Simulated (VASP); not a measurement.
# Gd3AlO (Pm-3m) in VASP: single point with LDA+U

Aim: the single point of Gd3AlO with LDA+U.

All numbers are computed with VASP 6.6.1; they aren't measurements. Logs are shortened: lines on timing, memory, paths and dates and some standing lists are left out, and cuts for length are marked.

### Step 1. The cell of the first run

The structure is cubic, space group Pm-3m (No. 221). The conventional cell has a = 4.694 Å, b = 4.694 Å, c = 4.694 Å, α = 90.00°, β = 90.00°, γ = 90.00°. Gd (site symmetry 4/mmm) has 2 O at 2.35 Å within 3.1 Å. Al (site symmetry m-3m) has 12 Gd at 3.32 Å and 8 O at 4.07 Å within 4.4 Å. Within 3.1 Å of O (site symmetry m-3m) lie 6 Gd at 2.35 Å.

### Step 2. Single point, LDA+U, collinear spin, ferromagnetic start

INCAR reads:

```
SYSTEM = Gd3AlO
PREC     = Accurate       ! precision mode
ENCUT    = 520            ! plane-wave cutoff, eV
EDIFF    = 1E-6           ! SCF threshold, eV
ISMEAR   = -1             ! smearing method
SIGMA    = 0.1            ! smearing width, eV
LREAL    = .FALSE.        ! projectors in reciprocal space
LASPH    = .TRUE.         ! aspherical terms in the spheres
NELM     = 150            ! most SCF steps
ALGO     = Normal         ! electronic algorithm
ISIF     = 2              ! what is computed and relaxed
LWAVE    = .FALSE.        ! write WAVECAR
LCHARG   = .TRUE.         ! write CHGCAR
ISPIN    = 2              ! spin polarisation
MAGMOM   = 7 7 7 0 0      ! initial moments
LORBIT   = 11             ! projections on sites
LMAXMIX  = 6              ! l up to which the mixer works
LDAU     = .TRUE.         ! DFT+U
LDAUTYPE = 2            
LDAUL    = 3 -1 -1        ! shell
LDAUU    = 7.8 0 0        ! U, eV
LDAUJ    = 0 0 0        
LDAUPRINT= 1            
GGA      = CA             ! functional
LELF     = .TRUE.         ! ELF
LVHAR    = .TRUE.       
NBANDS   = 44             ! bands
```

KPOINTS reads:

```
regular mesh
0
G
  6 6 6
  0 0 0
```

POSCAR reads:

```
Gd3AlO
1.0
    4.6943879263      0.0000000000      0.0000000000
    0.0000000000      4.6943879263      0.0000000000
    0.0000000000      0.0000000000      4.6943879263
Gd Al O
3 1 1
Direct
    0.0000000000      0.5000000000      0.5000000000
    0.5000000000      0.5000000000      0.0000000000
    0.5000000000      0.0000000000      0.5000000000
    0.0000000000      0.0000000000      0.0000000000
    0.5000000000      0.5000000000      0.5000000000
```

Potentials or basis: VASP PAW PBE potentials, release 64 (Gd, Al, O).

Started as:

```bash
cat potpaw_PBE.64/Gd/POTCAR potpaw_PBE.64/Al/POTCAR potpaw_PBE.64/O/POTCAR > POTCAR
mpirun -np 1 vasp_std > vasp.out
```

OUTCAR:

```text
SYSTEM = Gd3AlO
   PREC = Accurate
   ENCUT = 520
   EDIFF = 1E-6
   ISMEAR = -1
   LREAL = .FALSE.
   LASPH = .TRUE.
   NELM = 150
   ISIF = 2
   ISPIN = 2
   LORBIT = 11
   GGA = CA

 ion  position               nearest neighbor table
   1  0.000  0.500  0.500-   5 2.35   5 2.35   4 3.32   2 3.32   2 3.32   4 3.32   3 3.32   4 3.32
                             4 3.32   2 3.32   3 3.32   3 3.32   2 3.32   3 3.32
   2  0.500  0.500  0.000-   5 2.35   5 2.35   4 3.32   1 3.32   1 3.32   3 3.32   3 3.32   3 3.32
                             4 3.32   3 3.32   1 3.32   4 3.32   1 3.32   4 3.32
   3  0.500  0.000  0.500-   5 2.35   5 2.35   4 3.32   1 3.32   2 3.32   4 3.32   1 3.32   2 3.32
                             2 3.32   2 3.32   1 3.32   4 3.32   4 3.32   1 3.32
   4  0.000  0.000  0.000-   1 3.32   2 3.32   3 3.32   1 3.32   3 3.32   1 3.32   2 3.32   1 3.32
                             2 3.32   3 3.32   3 3.32   2 3.32
   5  0.500  0.500  0.500-   1 2.35   2 2.35   3 2.35   2 2.35   3 2.35   1 2.35

  LATTYP: Found a simple cubic cell.
 ALAT       =     4.6943879263

  Lattice vectors:

 A1 = (   4.6943879263,   0.0000000000,   0.0000000000)
 A2 = (   0.0000000000,   4.6943879263,   0.0000000000)
 A3 = (   0.0000000000,   0.0000000000,   4.6943879263)

Analysis of symmetry for initial positions (statically):
=====================================================================
 Subroutine PRICEL returns:
 Original cell was already a primitive cell.

 Routine SETGRP: Setting up the symmetry group for a
 simple cubic supercell.

 Subroutine GETGRP returns: Found 48 space group operations
 (whereof 48 operations were pure point group operations)
 out of a pool of 48 trial point group operations.

The static configuration has the point symmetry O_h .

Analysis of symmetry for dynamics (positions and initial velocities):
=====================================================================
 Subroutine PRICEL returns:
 Original cell was already a primitive cell.

 Routine SETGRP: Setting up the symmetry group for a
 simple cubic supercell.

 Subroutine GETGRP returns: Found 48 space group operations
 (whereof 48 operations were pure point group operations)
 out of a pool of 48 trial point group operations.

The dynamic configuration has the point symmetry O_h .

Analysis of structural, dynamic, and magnetic symmetry:
=====================================================================
 Subroutine PRICEL returns:
 Original cell was already a primitive cell.

 Routine SETGRP: Setting up the symmetry group for a
 simple cubic supercell.

 Subroutine GETGRP returns: Found 48 space group operations
 (whereof 48 operations were pure point group operations)
 out of a pool of 48 trial point group operations.

The overall configuration has the point symmetry O_h .

 Subroutine INISYM returns: Found 48 space group operations
 (whereof 48 operations are pure point group operations),
 and found     1 'primitive' translations

----------------------------------------------------------------------------------------

                                     Primitive cell

  volume of cell :     103.4515

  direct lattice vectors                    reciprocal lattice vectors
     4.694387926  0.000000000  0.000000000     0.213020316  0.000000000  0.000000000
[... 132 lines left out ...]

spin component  1
[... 103 lines left out ...]
  o =  0.0006  v =  0.0000  0.0000  0.0000  0.0000  0.0000  0.0000  0.0000  0.6124  0.0000 -0.7906  0.0000 -0.0000 -0.0000 -0.0000      0.0000  0.0000  0.0000  0.0000  0.0000  0.0000  0.0000  0.0000  0.0000  0.0000  0.0000  0.0000  0.0000  0.0000
  o =  0.0013  v =  0.0000  0.0000  0.0000  0.0000  0.0000  0.0000  0.0000  0.0000 -0.0000 -0.0000  0.0000  0.9995 -0.0000 -0.0319      0.0000  0.0000  0.0000  0.0000  0.0000  0.0000  0.0000  0.0000  0.0000  0.0000  0.0000  0.0000  0.0000  0.0000
  o =  0.0013  v =  0.0000  0.0000  0.0000  0.0000  0.0000  0.0000  0.0000  0.0000 -0.0000 -0.0000 -0.6373  0.0000  0.7706 -0.0000      0.0000  0.0000  0.0000  0.0000  0.0000  0.0000  0.0000  0.0000  0.0000  0.0000  0.0000  0.0000  0.0000  0.0000
  o =  0.0032  v =  0.0000  0.0000  0.0000  0.0000  0.0000  0.0000  0.0000  0.0000 -1.0000 -0.0000  0.0000 -0.0000 -0.0000 -0.0000      0.0000  0.0000  0.0000  0.0000  0.0000  0.0000  0.0000  0.0000  0.0000  0.0000  0.0000  0.0000  0.0000  0.0000
  o =  0.0038  v =  0.0000  0.0000  0.0000  0.0000  0.0000  0.0000  0.0000 -0.0000  0.0000  0.0000 -0.7706 -0.0000 -0.6373 -0.0000      0.0000  0.0000  0.0000  0.0000  0.0000  0.0000  0.0000  0.0000  0.0000  0.0000  0.0000  0.0000  0.0000  0.0000
  o =  0.0038  v =  0.0000  0.0000  0.0000  0.0000  0.0000  0.0000  0.0000  0.0000 -0.0000 -0.0000 -0.0000  0.0319 -0.0000  0.9995      0.0000  0.0000  0.0000  0.0000  0.0000  0.0000  0.0000  0.0000  0.0000  0.0000  0.0000  0.0000  0.0000  0.0000
  o =  0.0085  v =  0.0000  0.0000  0.0000  0.0000  0.0000  0.0000  0.0000 -0.7906 -0.0000 -0.6124  0.0000 -0.0000  0.0000 -0.0000      0.0000  0.0000  0.0000  0.0000  0.0000  0.0000  0.0000  0.0000  0.0000  0.0000  0.0000  0.0000  0.0000  0.0000
  o =  0.9890  v = -0.6124 -0.0000  0.7906  0.0000 -0.0000 -0.0000  0.0000  0.0000  0.0000  0.0000  0.0000  0.0000  0.0000  0.0000      0.0000  0.0000  0.0000  0.0000  0.0000  0.0000  0.0000  0.0000  0.0000  0.0000  0.0000  0.0000  0.0000  0.0000
  o =  0.9899  v =  0.0000 -0.0000 -0.0000  0.5664  0.0002 -0.8241  0.0000  0.0000  0.0000  0.0000  0.0000  0.0000  0.0000  0.0000      0.0000  0.0000  0.0000  0.0000  0.0000  0.0000  0.0000  0.0000  0.0000  0.0000  0.0000  0.0000  0.0000  0.0000
  o =  0.9899  v = -0.0000  0.0000  0.0000 -0.0001  0.9984  0.0001  0.0568  0.0000  0.0000  0.0000  0.0000  0.0000  0.0000  0.0000      0.0000  0.0000  0.0000  0.0000  0.0000  0.0000  0.0000  0.0000  0.0000  0.0000  0.0000  0.0000  0.0000  0.0000
  o =  0.9902  v = -0.0000  1.0000  0.0000 -0.0000 -0.0000 -0.0000  0.0000  0.0000  0.0000  0.0000  0.0000  0.0000  0.0000  0.0000      0.0000  0.0000  0.0000  0.0000  0.0000  0.0000  0.0000  0.0000  0.0000  0.0000  0.0000  0.0000  0.0000  0.0000
  o =  0.9918  v =  0.0000 -0.0000 -0.0000 -0.8241  0.0000 -0.5664 -0.0003  0.0000  0.0000  0.0000  0.0000  0.0000  0.0000  0.0000      0.0000  0.0000  0.0000  0.0000  0.0000  0.0000  0.0000  0.0000  0.0000  0.0000  0.0000  0.0000  0.0000  0.0000
  o =  0.9918  v =  0.0000 -0.0000 -0.0000 -0.0002 -0.0568 -0.0002  0.9984  0.0000  0.0000  0.0000  0.0000  0.0000  0.0000  0.0000      0.0000  0.0000  0.0000  0.0000  0.0000  0.0000  0.0000  0.0000  0.0000  0.0000  0.0000  0.0000  0.0000  0.0000
  o =  0.9940  v = -0.7906 -0.0000 -0.6124  0.0000  0.0000  0.0000  0.0000  0.0000  0.0000  0.0000  0.0000  0.0000  0.0000  0.0000      0.0000  0.0000  0.0000  0.0000  0.0000  0.0000  0.0000  0.0000  0.0000  0.0000  0.0000  0.0000  0.0000  0.0000

 number of electron      63.0000044 magnetization      21.5812605

 Free energy of the ion-electron system (eV)
  ---------------------------------------------------
  ext. energy  EPLUGINS =         0.00000000
  ---------------------------------------------------
  free energy    TOTEN  =       -50.77621551 eV

  energy without entropy =      -50.69248488  energy(sigma->0) =      -50.73435019

 E-fermi :   4.7230     XC(G=0): -11.1826

 val. band max:        4.7098693798   @ k =   0.5000   0.3333   0.3333
 cond. band min:       4.7349607238   @ k =   0.3333   0.3333   0.1667
 fundamental gap:      0.0250913440
 Fermi energy:         4.7230233018

 spin component 1

 k-point     1 :       0.0000    0.0000    0.0000
  band No.  band energies     occupation
      1     -40.3880      1.00000
      2     -40.1933      1.00000
      3     -40.1933      1.00000
      4     -18.5410      1.00000
      5     -18.5410      1.00000
      6     -18.5410      1.00000
[... 909 lines left out ...]
     42       4.3387      0.97902
     43       4.3387      0.97902
 Fermi energy:         4.7230233018

 spin component 2

 k-point     1 :       0.0000    0.0000    0.0000
  band No.  band energies     occupation
      1     -37.5037      1.00000
      2     -37.2614      1.00000
      3     -37.2614      1.00000
      4     -16.5669      1.00000
      5     -16.5669      1.00000
      6     -16.5669      1.00000
[... 909 lines left out ...]
     42       8.8069      0.00000
     43       8.8172      0.00000
 [bands above 43 left out]

------------------------ aborting loop because EDIFF is reached ----------------------------------------

  FORCE on cell =-STRESS in cart. coord.  units (eV):
  Direction    XX          YY          ZZ          XY          YZ          ZX
  --------------------------------------------------------------------------------------
  -------------------------------------------------------------------------------------
  Total        0.4676379      0.4676379      0.4676379     -0.0000000     -0.0000000      0.0000000
  in kB        7.2424135      7.2424135      7.2424135     -0.0000000     -0.0000000      0.0000000
  external PRESSURE =       7.2424135 kB  Pullay stress =       0.0000000 kB

 VOLUME and BASIS-vectors are now :
 -----------------------------------------------------------------------------
  energy-cutoff  :      520.00
  volume of cell :      103.45
      direct lattice vectors                 reciprocal lattice vectors
     4.694387926  0.000000000  0.000000000     0.213020316  0.000000000  0.000000000
     0.000000000  4.694387926  0.000000000     0.000000000  0.213020316  0.000000000
     0.000000000  0.000000000  4.694387926     0.000000000  0.000000000  0.213020316

 POSITION                                       TOTAL-FORCE (eV/Angst)
 -----------------------------------------------------------------------------------
      0.00000      2.34719      2.34719         0.000000      0.000000      0.000000
      2.34719      2.34719      0.00000         0.000000      0.000000      0.000000
      2.34719      0.00000      2.34719         0.000000      0.000000      0.000000
      0.00000      0.00000      0.00000         0.000000      0.000000      0.000000
      2.34719      2.34719      2.34719         0.000000      0.000000      0.000000
 -----------------------------------------------------------------------------------
    total drift:                                0.000000      0.000000      0.000000

  FREE ENERGIE OF THE ION-ELECTRON SYSTEM (eV)
  ---------------------------------------------------
  free  energy   TOTEN  =       -50.7762155065 eV

  energy  without entropy=      -50.6924848784  energy(sigma->0) =      -50.73435019

 total charge

# of ion       s       p       d       f       tot
--------------------------------------------------
    1        2.043   5.569   0.701   6.952  15.265
    2        2.043   5.569   0.701   6.952  15.265
    3        2.043   5.569   0.701   6.952  15.265
    4        0.414   0.362   0.000   0.000   0.776
    5        1.548   3.476   0.000   0.000   5.024
--------------------------------------------------
tot          8.090  20.546   2.102  20.857  51.595

 magnetization (x)

# of ion       s       p       d       f       tot
--------------------------------------------------
    1        0.002  -0.059   0.115   6.909   6.968
    2        0.002  -0.059   0.115   6.909   6.968
    3        0.002  -0.059   0.115   6.909   6.968
    4       -0.014  -0.027   0.000   0.000  -0.041
    5       -0.005  -0.043   0.000   0.000  -0.049
--------------------------------------------------
tot         -0.013  -0.246   0.346  20.727  20.814
```

Wall time 8 min (1 thread of Intel Xeon Platinum 8259CL at 2.50GHz (Skylake/Cascade Lake), shared host); peak memory 0.3 GiB.

Results:

- Free energy: -50.7762 eV
- Pressure: 0.7 GPa
- Net moment: 21.58 μB per cell
- Site moments: Gd +6.97; Al -0.04; O -0.05 μB
- Valence electrons inside the program's atomic spheres: Gd 15.27; Al 0.78; O 5.02

Eigenvalues of the final occupation matrices:
```
    site  spin  trace                         eigenvalues
site 1 f     1   6.94  0.99 0.99 0.99 0.99 0.99 0.99 0.99
site 1 f     2   0.02  0.00 0.00 0.00 0.00 0.00 0.00 0.01
site 2 f     1   6.94  0.99 0.99 0.99 0.99 0.99 0.99 0.99
site 2 f     2   0.02  0.00 0.00 0.00 0.00 0.00 0.00 0.01
site 3 f     1   6.94  0.99 0.99 0.99 0.99 0.99 0.99 0.99
site 3 f     2   0.02  0.00 0.00 0.00 0.00 0.00 0.00 0.01
```

Caveat: the highest band is partly filled, so the run has too few bands; the PAW data sets were made with another functional, which shifts forces and pressure a little; spin-orbit coupling is left out, which moves the levels of the heavy elements. The state reached can hang on the start; a lower one may exist.
